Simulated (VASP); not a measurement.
Consider the following.

```yaml
crystal:
  lattice:
    - [-3.61257, 3.61257, 3.60424]
    - [3.61257, -3.61257, 3.60424]
    - [3.61257, 3.61257, -3.60424]
  atoms:
    - { symbol: Tl, position: [0.74356, 0.24356, 0.98711] }
    - { symbol: Tl, position: [0.24356, 0.25644, 0.50000] }
    - { symbol: Tl, position: [0.75644, 0.74356, 0.50000] }
    - { symbol: Tl, position: [0.25644, 0.75644, 0.01289] }
    - { symbol: Se, position: [0.75000, 0.75000, 0.00000] }
    - { symbol: Se, position: [0.25000, 0.25000, 0.00000] }
    - { symbol: Se, position: [0.75000, 0.25000, 0.50000] }
    - { symbol: Se, position: [0.25000, 0.75000, 0.50000] }
```

All values below come from LDA (Ceperley-Alder, Perdew-Zunger), VASP's LDA PAW potentials (set 64) (plane waves; VASP 6.6.1). Numerical set-up: 400 eV cut-off, 7×7×7 Γ-centred mesh, tetrahedra with Blöchl corrections, potentials Tl_d Se.

Unless said otherwise, spin-orbit coupling is left out, though it shifts the bands of the heavy elements here.

Tabulate the total density of states (states/eV per cell) against energy (eV; zero at the valence-band maximum or, without a gap, the Fermi level).

(E (eV), DOS (states/eV)): (-9.97, 0.13); (-9.42, 0.00); (-8.87, 0.00); (-8.32, 0.00); (-7.77, 0.00); (-7.22, 0.91); (-6.67, 2.68); (-6.00, 6.65); (-5.45, 2.74); (-4.90, 1.18); (-4.35, 0.52); (-3.80, 2.07); (-3.25, 3.89); (-2.69, 4.45); (-2.14, 3.76); (-1.59, 5.15); (-1.04, 5.49); (-0.49, 7.37); (0.17, 3.85); (0.72, 2.83); (1.28, 0.64); (1.83, 0.79); (2.38, 1.40); (2.93, 2.18); (3.48, 3.35)
Within 2 eV below the Fermi level the largest weight inside VASP's projection spheres is Se p.

The crystal is a hypothetical form of TlSe in space group 140 (I4/mcm): Tl and Se have swapped sites compared with the known TlSe structure, so this is not the density of states of real TlSe. The swapped cell was relaxed first, which changed its volume by -17 %.
